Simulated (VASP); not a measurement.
Output of a VASP run:

**OSZICAR**
```
       N       E                     dE             d eps       ncg     rms          rms(c)
DAV:   1     0.961287151884E+02    0.96129E+02   -0.11290E+04   840   0.131E+03
DAV:   2    -0.148864869250E+02   -0.11102E+03   -0.10849E+03  1099   0.255E+02
DAV:   3    -0.199800672612E+02   -0.50936E+01   -0.50827E+01  1183   0.502E+01
DAV:   4    -0.200386474201E+02   -0.58580E-01   -0.58560E-01  1114   0.625E+00
DAV:   5    -0.200399836730E+02   -0.13363E-02   -0.13359E-02  1213   0.858E-01    0.513E+01
DAV:   6    -0.183820662542E+02    0.16579E+01   -0.56778E+00   994   0.119E+01    0.380E+01
DAV:   7    -0.183373182570E+02    0.44748E-01   -0.16410E+00  1134   0.810E+00    0.332E+00
DAV:   8    -0.182877339720E+02    0.49584E-01   -0.23252E-01   994   0.315E+00    0.178E+00
DAV:   9    -0.182840828309E+02    0.36511E-02   -0.31346E-02  1163   0.112E+00    0.746E-01
DAV:  10    -0.182841408852E+02   -0.58054E-04   -0.28173E-03  1127   0.321E-01    0.331E-01
DAV:  11    -0.182842012086E+02   -0.60323E-04   -0.53253E-04  1134   0.143E-01    0.378E-01
DAV:  12    -0.182841584068E+02    0.42802E-04   -0.16702E-04  1071   0.721E-02    0.648E-02
DAV:  13    -0.182841585797E+02   -0.17295E-06   -0.75810E-06  1226   0.203E-02
   1 F= -.18284159E+02 E0= -.18284159E+02  d E =-.182842E+02
       N       E                     dE             d eps       ncg     rms          rms(c)
DAV:   1    -0.183615784897E+02   -0.77420E-01   -0.24512E+00   959   0.118E+01    0.474E+00
DAV:   2    -0.183003521771E+02    0.61226E-01   -0.15328E-01   980   0.270E+00    0.148E+00
DAV:   3    -0.182799857502E+02    0.20366E-01   -0.37261E-02  1001   0.131E+00    0.914E-01
DAV:   4    -0.182783930250E+02    0.15927E-02   -0.41183E-03  1261   0.468E-01    0.820E-01
DAV:   5    -0.182782904379E+02    0.10259E-03   -0.46434E-04  1118   0.122E-01    0.846E-02
DAV:   6    -0.182782063277E+02    0.84110E-04   -0.31311E-04  1071   0.118E-01    0.700E-02
DAV:   7    -0.182782083242E+02   -0.19965E-05   -0.16256E-05  1155   0.315E-02    0.169E-02
DAV:   8    -0.182782077555E+02    0.56870E-06   -0.14013E-06   861   0.997E-03
   2 F= -.18278208E+02 E0= -.18278208E+02  d E =0.595082E-02
       N       E                     dE             d eps       ncg     rms          rms(c)
DAV:   1    -0.183193642387E+02   -0.41156E-01   -0.86269E-01   959   0.699E+00    0.276E+00
DAV:   2    -0.182976133016E+02    0.21751E-01   -0.52614E-02   938   0.158E+00    0.870E-01
DAV:   3    -0.182905650398E+02    0.70483E-02   -0.13448E-02  1015   0.795E-01    0.546E-01
DAV:   4    -0.182900584791E+02    0.50656E-03   -0.12379E-03  1219   0.260E-01    0.506E-01
DAV:   5    -0.182900309831E+02    0.27496E-04   -0.22605E-04  1089   0.811E-02    0.821E-02
DAV:   6    -0.182900021325E+02    0.28851E-04   -0.14296E-04  1036   0.755E-02    0.474E-02
DAV:   7    -0.182900016238E+02    0.50875E-06   -0.70335E-06  1155   0.204E-02
   3 F= -.18290002E+02 E0= -.18290002E+02  d E =-.584304E-02
```

### OUTCAR
```
------------------------ aborting loop because EDIFF is reached ----------------------------------------
  FORCE on cell =-STRESS in cart. coord.  units (eV):
  Direction    XX          YY          ZZ          XY          YZ          ZX
  --------------------------------------------------------------------------------------
  Total        0.0038593      0.0038593     -0.0311038      0.0000000     -0.0000000      0.0000000
  in kB        0.0937475      0.0937475     -0.7555606      0.0000000     -0.0000000      0.0000000
  external PRESSURE =      -0.1893552 kB  Pullay stress =       0.0000000 kB
  volume of cell :       65.96
      direct lattice vectors                 reciprocal lattice vectors
     1.807097712 -3.129984838 -0.000000000     0.276686754 -0.159745183  0.000000000
     1.807097712  3.129984838  0.000000000     0.276686754  0.159745183  0.000000000
    -0.000000000 -0.000000000  5.830425268     0.000000000 -0.000000000  0.171514076
  FREE ENERGIE OF THE ION-ELECTRON SYSTEM (eV)
  ---------------------------------------------------
  free  energy   TOTEN  =       -18.2900016238 eV

  energy  without entropy=      -18.2900016238  energy(sigma->0) =      -18.29000162

 reached required accuracy - stopping structural energy minimisation
```
(Selected blocks of OUTCAR.)

POSCAR:
```
HfS2
1
    1.7984440474    -3.1149962549     0.0000000000
    1.7984440474     3.1149962549     0.0000000000
    0.0000000000     0.0000000000     5.8052206465
Hf S
1 2
Direct
  0.0000000000   0.0000000000   0.0000000000
  0.3333330000   0.6666670000   0.2484982130
  0.6666670000   0.3333330000   0.7515017870
```

Reconstruct the remaining input files.

This is not unique; one that fits is the input of the run itself, rev-vdW-DF2, plane waves, VASP's PBE PAW potentials (set 64).

KPOINTS:
```
Automatic mesh
0
Gamma
7 7 4
0 0 0
```

### INCAR
```
! general
SYSTEM  =HfS2
PREC    =Accurate
ENCUT   =520   ! plane-wave cut-off (eV)
LREAL   =.False.   ! projection in real space or not
LASPH   =.True.   ! aspherical one-centre terms

! electronic loop
EDIFF   =1E-6   ! SCF stop (eV)
NELM    =100   ! most electronic steps
ALGO    =Normal   ! blocked Davidson
LMAXMIX =6   ! l cut-off of mixed one-centre charges

! smearing
ISMEAR  =0   ! Gaussian
SIGMA   =0.05

! functional
GGA     =MK
LUSE_VDW=.True.
AGGAC   =0.0
PARAM1  =0.1234568
PARAM2  =0.7114
ZAB_VDW =-1.8867

! ions
IBRION  =2   ! conjugate gradients
NSW     =60   ! most ionic steps
ISIF    =3   ! ions, shape and volume
EDIFFG  =-0.02   ! ionic stop

! output
LWAVE   =.False.
LCHARG  =.False.
```

POTCAR, in this order: Hf_pv S (PBE.64 set). Program: vasp_std.

The compound is HfS2 in the 1T layered structure. This run relaxes it. Symmetry was kept, so distortions that lower it aren't found. The start is the result of an earlier pass.
